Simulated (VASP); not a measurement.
All values below come from LDA (Ceperley-Alder, Perdew-Zunger) with spin-orbit coupling, VASP's LDA PAW potentials (set 64) (plane waves; VASP).

Input for VASP

### POSCAR
```
NbO
1
    4.2103000000     0.0000000000     0.0000000000
    0.0000000000     4.2103000000     0.0000000000
    0.0000000000     0.0000000000     4.2103000000
Nb O
3 3
Direct
  0.0000000000   0.5000000000   0.5000000000
  0.5000000000   0.0000000000   0.5000000000
  0.5000000000   0.5000000000   0.0000000000
  0.5000000000   0.0000000000   0.0000000000
  0.0000000000   0.5000000000   0.0000000000
  0.0000000000   0.0000000000   0.5000000000
```

### KPOINTS
```
kpoints
0
G
4 4 4
0 0 0
```

### INCAR
```
ALGO  =  Normal
EDIFF  =  1E-6
ENCUT  =  400
GGA_COMPAT  =  F
ISIF  =  2
ISMEAR  =  0
LASPH  =  T
LCHARG  =  F
LMAXMIX  =  4
LNONCOLLINEAR  =  T
LORBIT  =  11
LREAL  =  F
LSORBIT  =  T
LWAVE  =  F
MAGMOM  =  0.0 0.0 0.0 0.0 0.0 0.0 0.0 0.0 0.0 0.0 0.0 0.0 0.0 0.0 0.0 0.0 0.0 0.0
NELM  =  100
PREC  =  Accurate
SIGMA  =  0.2
SYSTEM  =  NbO
```

POTCAR, in this order: Nb_sv O (LDA.64 set). Program: vasp_ncl.

Output

### OSZICAR
```
       N       E                     dE             d eps       ncg     rms          rms(c)
DAV:   1     0.638309850450E+03    0.63831E+03   -0.28018E+04  1448   0.147E+03
DAV:   2    -0.790913127143E+01   -0.64622E+03   -0.62978E+03  1724   0.655E+02
DAV:   3    -0.669529211355E+02   -0.59044E+02   -0.58076E+02  2184   0.164E+02
DAV:   4    -0.707430137868E+02   -0.37901E+01   -0.37481E+01  2424   0.372E+01
DAV:   5    -0.709658112044E+02   -0.22280E+00   -0.22006E+00  2392   0.961E+00    0.194E+01
DAV:   6    -0.646411573064E+02    0.63247E+01   -0.38437E+01  1824   0.365E+01    0.779E+00
DAV:   7    -0.643337331839E+02    0.30742E+00   -0.36796E+00  2008   0.114E+01    0.369E+00
DAV:   8    -0.642884329977E+02    0.45300E-01   -0.44180E-01  2112   0.395E+00    0.132E+00
DAV:   9    -0.642871432463E+02    0.12898E-02   -0.38626E-02  2096   0.132E+00    0.582E-01
DAV:  10    -0.642872157041E+02   -0.72458E-04   -0.38196E-03  2344   0.471E-01    0.155E-01
DAV:  11    -0.642872194469E+02   -0.37428E-05   -0.66812E-04  2072   0.195E-01    0.382E-02
DAV:  12    -0.642872056574E+02    0.13790E-04   -0.10421E-04  2016   0.897E-02    0.158E-02
DAV:  13    -0.642872051319E+02    0.52548E-06   -0.17705E-05  2104   0.258E-02    0.648E-03
DAV:  14    -0.642872054603E+02   -0.32843E-06   -0.20416E-06  1224   0.948E-03
   1 F= -.64287205E+02 E0= -.64255500E+02  d E =-.634115E-01  mag=    -0.0000     0.0000    -0.0000
```

File OUTCAR:
```
------------------------ aborting loop because EDIFF is reached ----------------------------------------
  FORCE on cell =-STRESS in cart. coord.  units (eV):
  Direction    XX          YY          ZZ          XY          YZ          ZX
  --------------------------------------------------------------------------------------
  Total       -5.9720258     -5.9720258     -5.9720258      0.0000000      0.0000000      0.0000000
  in kB     -128.2015068   -128.2015068   -128.2015068      0.0000000      0.0000000      0.0000000
  external PRESSURE =    -128.2015068 kB  Pullay stress =       0.0000000 kB
  volume of cell :       74.63
      direct lattice vectors                 reciprocal lattice vectors
     4.210300000  0.000000000  0.000000000     0.237512766  0.000000000  0.000000000
     0.000000000  4.210300000  0.000000000     0.000000000  0.237512766  0.000000000
     0.000000000  0.000000000  4.210300000     0.000000000  0.000000000  0.237512766
 POSITION                                       TOTAL-FORCE (eV/Angst)
 -----------------------------------------------------------------------------------
      0.00000      2.10515      2.10515         0.000000      0.000000      0.000000
      2.10515      0.00000      2.10515         0.000000      0.000000      0.000000
      2.10515      2.10515      0.00000         0.000000      0.000000      0.000000
      2.10515      0.00000      0.00000         0.000000      0.000000      0.000000
      0.00000      2.10515      0.00000         0.000000      0.000000      0.000000
      0.00000      0.00000      2.10515         0.000000      0.000000      0.000000
 -----------------------------------------------------------------------------------
    total drift:                                0.000000      0.000000      0.000000
  FREE ENERGIE OF THE ION-ELECTRON SYSTEM (eV)
  ---------------------------------------------------
  free  energy   TOTEN  =       -64.2872054603 eV

  energy  without entropy=      -64.2237939701  energy(sigma->0) =      -64.25549972

 total charge

# of ion       s       p       d       tot
------------------------------------------
    1        2.170   6.050   2.431  10.650
    2        2.170   6.050   2.431  10.650
    3        2.170   6.050   2.431  10.650
    4        1.571   3.502   0.000   5.073
    5        1.571   3.502   0.000   5.073
    6        1.571   3.502   0.000   5.073
--------------------------------------------------
tot         11.222  28.656   7.293  47.171

 magnetization (x)

# of ion       s       p       d       tot
------------------------------------------
    1       -0.000   0.000  -0.000  -0.000
    2        0.000   0.000   0.000   0.000
    3       -0.000   0.000  -0.000  -0.000
    4       -0.000  -0.000   0.000  -0.000
    5       -0.000   0.000   0.000  -0.000
    6        0.000   0.000   0.000   0.000
--------------------------------------------------
tot         -0.000   0.000   0.000   0.000

 magnetization (y)

# of ion       s       p       d       tot
------------------------------------------
    1       -0.000   0.000  -0.000  -0.000
    2       -0.000   0.000  -0.000  -0.000
    3       -0.000   0.000   0.000   0.000
    4       -0.000   0.000   0.000   0.000
    5       -0.000  -0.000   0.000  -0.000
    6       -0.000   0.000   0.000   0.000
--------------------------------------------------
tot         -0.000   0.000  -0.000  -0.000

 magnetization (z)

# of ion       s       p       d       tot
------------------------------------------
    1        0.000   0.000   0.000   0.000
    2       -0.000  -0.000  -0.000  -0.000
    3        0.000   0.000  -0.000  -0.000
    4       -0.000  -0.000   0.000  -0.000
    5       -0.000   0.000   0.000   0.000
    6        0.000  -0.000   0.000  -0.000
--------------------------------------------------
tot         -0.000  -0.000  -0.000  -0.000

 Ion:    1  E_soc:     -0.1761608

 Ion:    2  E_soc:     -0.1761608

 Ion:    3  E_soc:     -0.1761608

 Ion:    4  E_soc:     -0.0003945

 Ion:    5  E_soc:     -0.0003945

 Ion:    6  E_soc:     -0.0003945
```
(Selected blocks of OUTCAR.)

### OUTCAR
```
 val. band max:       10.7164793884   @ k =   0.5000   0.2500   0.0000

 cond. band min:      10.7842664149   @ k =   0.0000   0.0000   0.0000


 Fermi energy:        10.7229664329

 k-point     1 :       0.0000    0.0000    0.0000
  band No.  band energies     occupation
      1     -45.0849      1.00000
      2     -45.0849      1.00000
      3     -44.8701      1.00000
      4     -44.8701      1.00000
      5     -44.8701      1.00000
      6     -44.8701      1.00000
      7     -22.8515      1.00000
      8     -22.8515      1.00000
      9     -22.8515      1.00000
     10     -22.8515      1.00000
     11     -22.4687      1.00000
     12     -22.4687      1.00000
     13     -20.9421      1.00000
     14     -20.9421      1.00000
     15     -20.9421      1.00000
     16     -20.9421      1.00000
     17     -20.7423      1.00000
     18     -20.7423      1.00000
     19     -20.6969      1.00000
     20     -20.6969      1.00000
     21     -20.0206      1.00000
     22     -20.0206      1.00000
     23     -20.0206      1.00000
     24     -20.0206      1.00000
     25     -10.4954      1.00000
     26     -10.4954      1.00000
     27     -10.0430      1.00000
     28     -10.0430      1.00000
     29     -10.0430      1.00000
     30     -10.0430      1.00000
     31       4.2319      1.00000
     32       4.2319      1.00000
     33       4.2319      1.00000
     34       4.2319      1.00000
     35       4.2405      1.00000
     36       4.2405      1.00000
     37       5.1590      1.00000
     38       5.1590      1.00000
     39       5.1590      1.00000
     40       5.1590      1.00000
     41       5.2639      1.00000
     42       5.2639      1.00000
     43       5.2833      1.00000
     44       5.2833      1.00000
     45       5.8146      1.00000
     46       5.8146      1.00000
     47       5.8404      1.00000
     48       5.8404      1.00000
     49       5.8404      1.00000
     50       5.8404      1.00000
     51       6.9741      1.00000
...
```

At this cut-off the stress carries a Pulay error, which pulls relaxed volumes low.

The structure comes from a measured NbO entry (Pm-3m) of the Crystallography Open Database, whose conditions weren't checked. The cell was not relaxed at this level. The k-mesh is coarse (spacing up to 0.37 per Å, 2π included), so the numbers may not be converged in it. The run is one of a series of settings (GGA_COMPAT = .FALSE., LNONCOLLINEAR = .TRUE., LSORBIT = .TRUE., MAGMOM = 0.0 0.0 0.0 0.0 0.0 0.0 0.0 0.0 0.0 0.0 0.0 0.0 0.0 0.0 0.0 0.0 0.0 0.0, program vasp_ncl against the base run), some of them coarse on purpose.
